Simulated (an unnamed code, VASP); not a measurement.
**Cross-check of SiSe2 between VASP and the unnamed code**

Wanted: the spread between two codes on one cell, functional and k mesh. The cell is taken from a series of runs on this material, whose earlier steps may have relaxed, scaled, displaced or heated it; both programs get it as it stands.

Program: the unnamed code. Level of theory: plane waves, with VASP 6.6.1 beside it; PBE. Results are calculated unless marked as measured.

### Step 1. The structure

The cell holds 3 atoms: 1 Si and 2 Se. Cell: a = 3.436 Å, b = 3.539 Å, c = 30.460 Å, α = 90.0°, β = 90.0°, γ = 119.0°. Vacuum lies along c.

### Step 2. The unnamed code: zone-centre phonons, PBE

The unnamed code runs on its PAW soft_1 files.

Second derivatives magnify differences that forces hide, and they need a tight electronic threshold.

Contents of input.yaml:

```yaml
crystal:
  lattice:
    - [3.4359137026, 0.0, 0.0]
    - [-1.7179568513, 3.0946120937, 0.0]
    - [0.0, 0.0, 30.46]
  atoms:
    - { symbol: Si, position: [0.3328359055, 0.665671811, 0.3282994091] }
    - { symbol: Se, position: [0.6669153806, 0.3338307612, 0.3804330801] }
    - { symbol: Se, position: [0.6669153806, 0.3338307612, 0.2761657381] }
  periodic: [true, true, false]
kpoints:
  mp_grid: { grid: [15, 15, 1] }
hamiltonian:
  xc: pbe
  pseudopotentials: { kind: paw, paw: { folder: soft_1 } }
scf:
  occupations: { method: methfessel_paxton, width: 0.2 }
output:
  eigenvalues: true
phonons:
  method: dfpt
```

Run with:

```console
> dft run input.yaml --threads 4 --pin off --max-ram 16384MiB --backend cpu --events-out ev --progress --plain --runs-dir out
```

Numbers of over 12 decimals in the logs are rounded to 6 here.

What it wrote:

```text
Warning: crystal.symmetry: narrowed to the stabiliser of the run's FFT grids — unitary ops 4 → 2. A phonons.method: dfpt run fills in the rows of the dynamical matrix that it does not solve by its symmetry operations, which is exact only for operations that map its FFT grids onto themselves: filled in by any other, the frequencies could depend on the order in which like atoms are typed, or, by more than the grids' own error, on where the crystal sits among the grids' points. Excluded: 2 operations. The run can therefore solve more perturbations, solve them on more k-points, or both, and cost more. [rest of the remark cut]
Engine: dft, aarch64-unknown-linux-gnu
Pseudopotentials: kind: paw
Pseudopotential: Si, paw, valence charge 4, recommended cutoff 420 eV (normal), soft_1/Si.paw
Pseudopotential: Se, paw, valence charge 16, recommended cutoff 420 eV (normal), soft_1/Se.paw
Functional definition: PBE
  parameter kappa = 0.804
  parameter beta = 0.066725
  exchange = pbe_x(kappa = kappa, mu = beta*pi^2/3)
  correlation = pbe_c(beta = beta)
Crystal: 3 atoms, lattice volume = 323.876 Å³
Basis set: ecut = 420 eV, 6267 PW (Γ), exchange–correlation on 48×48×432 points (8 copies of the dense FFT grid, shifted against one another)
Bands: 22, of which v1, the nominal top of the filled ones, is band 18 counted from 1 (17 counted from 0)
Symmetry: 4 space group operations
k-points: 64 of 225 (irreducible under 2 space group operations, time reversal used)
Non-local potential: Si, projectors of the file, l = 0: 2, l = 1: 2, l = 2: 1
Non-local potential: Se, projectors of the file, l = 0: 2, l = 1: 2, l = 2: 3, l = 3: 1
PAW form: soft (Blöchl's): semilocal exchange-correlation on the pseudo side does not see the compensation charge
PAW one-centre angular grid: Si, 110 points (default); XC on 64 Gauss nodes
PAW one-centre angular grid: Se, 590 points (default); XC on 64 Gauss nodes
Initial density: superposition of atomic densities (neutral atoms: chi_scale 0, normalization atom)
Initial wavefunctions: pseudopotential atomic-orbital guess
Functional: x = pbe(κ = 0.804, μ = 0.219515), c = pbe(β = 0.066725)
iter 1 solved again at ethr=1.93e-3 eV; its pass at ethr=3.10e-3 eV (dr2=6.96e-1 eV) is discarded
SCF iter   1: F=—  HF=-11573.895390 eV  |F-HF|=—  |Δ(HF+E_count)|=         —  Δρ=1.39e-2  dr2=7.03e-1  ethr=1.93e-3  ⟨swp⟩=1.2  Hψ=11759  notcnv=0
preconditioner: auto → LDOS  [metal: Δε(μ)=0.037 eV  Ē_g=9.251 eV  σ=0.200 eV  W_gap=0.15  n_scr=18 (ndim 8)  ℏωp=8.3 eV  f_vac=0.763  D(μ)=1.13/eV (n_scr^D=6)  β→1.0]
SCF iter   2: F=—  HF=-11573.750479 eV  |F-HF|=—  |Δ(HF+E_count)|=   1.45e-1  S|Δr|=    0.00e0  Δρ=4.01e-3  dr2=7.80e-2  ethr=1.93e-3  ⟨swp⟩=3.1  Hψ=2673  notcnv=0
SCF iter   3: F=—  HF=-11573.733061 eV  |F-HF|=—  |Δ(HF+E_count)|=   1.74e-2  S|Δr|=    0.00e0  Δρ=1.52e-3  dr2=2.15e-2  ethr=2.17e-4  ⟨swp⟩=4.0  Hψ=3994  notcnv=0
SCF iter   4: F=—  HF=-11573.726626 eV  |F-HF|=—  |Δ(HF+E_count)|=   6.44e-3  S|Δr|=    0.00e0  Δρ=3.09e-4  dr2=5.22e-4  ethr=5.97e-5  ⟨swp⟩=3.5  Hψ=2656  notcnv=0
SCF iter   5: F=—  HF=-11573.726563 eV  |F-HF|=—  |Δ(HF+E_count)|=   6.32e-5  S|Δr|=    0.00e0  Δρ=7.29e-5  dr2=2.67e-5  ethr=1.45e-6  ⟨swp⟩=2.8  Hψ=2784  notcnv=0
SCF iter   6: F=—  HF=-11573.726570 eV  |F-HF|=—  |Δ(HF+E_count)|=   7.81e-6  S|Δr|=    0.00e0  Δρ=2.89e-5  dr2=3.82e-6  ethr=7.42e-8  ⟨swp⟩=3.0  Hψ=3003  notcnv=0
SCF iter   7: F=—  HF=-11573.726571 eV  |F-HF|=—  |Δ(HF+E_count)|=   3.20e-7  S|Δr|=    0.00e0  Δρ=4.88e-6  dr2=9.99e-8  ethr=1.06e-8  ⟨swp⟩=3.0  Hψ=3145  notcnv=0
SCF iter   8: F=—  HF=-11573.726605 eV  |F-HF|=—  |Δ(HF+E_count)|=   3.42e-5  S|Δr|=    0.00e0  Δρ=1.15e-6  dr2=4.29e-9  ethr=2.78e-10  ⟨swp⟩=3.0  Hψ=3007  notcnv=0
SCF iter   9: F=—  HF=-11573.726605 eV  |F-HF|=—  |Δ(HF+E_count)|=   1.83e-8  S|Δr|=    0.00e0  Δρ=1.61e-7  dr2=9.25e-11  ethr=1.19e-11  ⟨swp⟩=3.1  Hψ=2411  notcnv=0
SCF iter  10: F=—  HF=-11573.726605 eV  |F-HF|=—  |Δ(HF+E_count)|=  9.24e-10  S|Δr|=    0.00e0  Δρ=4.91e-8  dr2=1.01e-11  ethr=1.00e-12  ⟨swp⟩=15.1  Hψ=11088  notcnv=0
SCF iter  11: F=-11573.726605 eV  HF=-11573.726605 eV  |F-HF|=4.37e-11  |Δ(HF+E_count)|=  9.09e-11  S|Δr|=    0.00e0  Δρ=1.23e-8  dr2=7.06e-13  ethr=1.00e-12  ⟨swp⟩=8.0  Hψ=7190  notcnv=0
SCF 1 converged in 11 iterations: F = -11573.726605 eV  dr2 = 7.06e-13
  greatest PAW one-centre occupation: 1.000 electrons in one spin orbital (limit 2), on the Se atom at site 2 (counted from 0), in its partial waves of l = 2
DFPT response loops at Γ: preconditioner auto → none (partly filled bands, converged f_vac=0.766); β = 0.50; Broyden in place of MSR1
SCF converged after 11 iterations
Stability not checked: this state was not tested for a lower state beside it, because cold or Methfessel-Paxton smearing, or corrected tetrahedra, fill the levels in a way that the test cannot read (fill_not_monotonic; see scf.lower_state_search)
Free energy (F): -11573.726605 eV
Harris-Foulkes:  -11573.726605 eV  (|F-HF|=4.37e-11)
Internal energy: -11573.726752 eV  (E = F + TS)
E sigma→0 (E₀):  -11573.726642 eV
Entropy (-TS):   0.000147 eV (0.049 meV/atom)
Fermi energy:    -5.355706 eV
--- Per-component energies (eV) ---
  E_band       = -1238.370495
  E_kinetic    = 261.019953
  E_local      = -69542.740665  (includes V_loc(G=0)·N_el)
  E_nonlocal   = -687.605148
  E_hartree    = 34668.174074
  E_xc         = -225.638932
  E_vxc        = -227.218547  (∫ρ·V_xc dr)
  E_paw        = -4771.418527  (= ΣΔE_a)
  E_vpaw       = -378.173501  (= ΣTr[D̂ρ^β])
  E_aug_tail   = -0.000747  (compensation charges beyond the density's cutoff)
  E_ewald      = 28724.483242
  E_smearing   = 0.000147  (= −TS)
  E_closure    = 0.000000  (closes the sum)
  Σ components = -11573.726605   (vs F -11573.726605, Δ=0.00e0)
--- Band table (eV; the first three rows and the last of 64) ---
  k-point 0: bands = [... 14 lower, -6.5588, -6.3115, -5.1537, -4.9205, -4.5217, -2.2041, -1.7861, -1.4528]
  k-point 1: bands = [... 14 lower, -7.1607, -6.4150, -5.5390, -4.9816, -4.0538, -2.3113, -1.6485, -1.1563]
  k-point 2: bands = [... 14 lower, -7.5671, -6.6773, -6.3263, -5.1459, -3.6006, -2.4018, -1.3084, -0.6503]
  k-point 63: bands = [... 14 lower, -9.8595, -9.5212, -7.4291, -6.0211, -4.4825, -2.4579, -1.0996, -0.4044]
--- Phonons (Γ-DFPT): 9 representative perturbations + reference, on 64 of 225 k-points (Σ response iterations 35) ---
  ASR residual: 1.346e-5 → 0.000e0 eV/Å²; symmetrization residual: 1.036e-6 eV/Å²
  The last average, over the group as it would stand without the narrowing to the FFT grids, took up to 6.951e-7 eV/Å² of the zone centre's force constants
  ASR residual per site (eV/Å²): 1.35e-5 6.52e-6 8.65e-6
  Γ frequencies (cm⁻¹): -121.49 -112.92 0.00 0.00 0.00 168.28 199.26 224.33 352.47
  non-analytic LO–TO correction: not included (Born effective charges unavailable; polar crystals: no LO–TO splitting at Γ)
```

Wall time 2.2 min (4 threads of Arm Neoverse V1, shared host); peak memory 1.8 GiB.

In the SCF lines HF is the Harris–Foulkes energy and dr2 the Hartree energy of the density residual, in eV; the loop may stop once dr2 is under the threshold and the program's other checks hold. Hψ counts applications of the Hamiltonian.

[end of part 1 of 2]

[Lines on the potential files, build, host, timing and source positions are cut from VASP's logs without a mark.]

[Logs are printed without paths, hosts, clocks, repeated set-up lines and the standing remarks that a program may print on its own settings, such as how far it seeks lower states.]

[Hosts, paths, dates, database ids (printed as entryN), source tags and the programs' standing remarks are cut or masked in the printed files.]

[VASP runs that did not converge can be left out without a line of their own.]
